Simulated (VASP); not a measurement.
Given:

```
AlN
1.0
    1.55285    -2.68961     0.00000
    1.55285     2.68961     0.00000
    0.00000     0.00000     4.97388
Al N
2 2
Direct
  0.66667   0.33333   0.50007
  0.33333   0.66667   0.00007
  0.66667   0.33333   0.88193
  0.33333   0.66667   0.38193
```

The numbers are results of r2SCAN meta-GGA, VASP's PBE PAW potentials (set 64) (plane waves; VASP), not measurements. Numerical set-up: 600 eV cut-off, 12×12×6 Γ-centred mesh, Gaussian smearing of 0.050 eV, potentials Al N.

Each row applies one change to this cell, which was relaxed at other settings and keeps the small stress of the first row; at a fixed cut-off the stress holds a Pulay part, so it need not integrate to ΔE exactly. Stress is in GPa, positive when the cell is compressed; gaps are those on the k-mesh, and 0.00 means metallic.

```tsv
change	ΔE (meV/atom)	σxx	σyy	σzz	largest shear component, with its sign (GPa)	gap (eV)
none	0.0	-0.02	-0.02	0.06	0.00	4.93
shear strain γ_xy = +0.5 % with the ions relaxed	0.1	-0.05	-0.03	0.11	-0.69	4.93
shear strain γ_xy = -0.5 % with the ions relaxed	0.1	-0.05	-0.03	0.11	0.69	4.93
shear strain γ_xy = +1.0 % with the ions relaxed	0.4	-0.06	-0.02	0.10	-1.36	4.93
shear strain γ_xy = -1.0 % with the ions relaxed	0.4	-0.06	-0.02	0.10	1.36	4.93
shear strain γ_xy = +3.0 % with the ions relaxed	4.0	-0.18	0.17	0.05	-4.09	4.92
shear strain γ_xy = -3.0 % with the ions relaxed	4.0	-0.18	0.17	0.05	4.09	4.92
```

Failed runs are left out, and for metals the shear rows, which the mesh's noise covers.

The compound is AlN in the wurtzite structure.
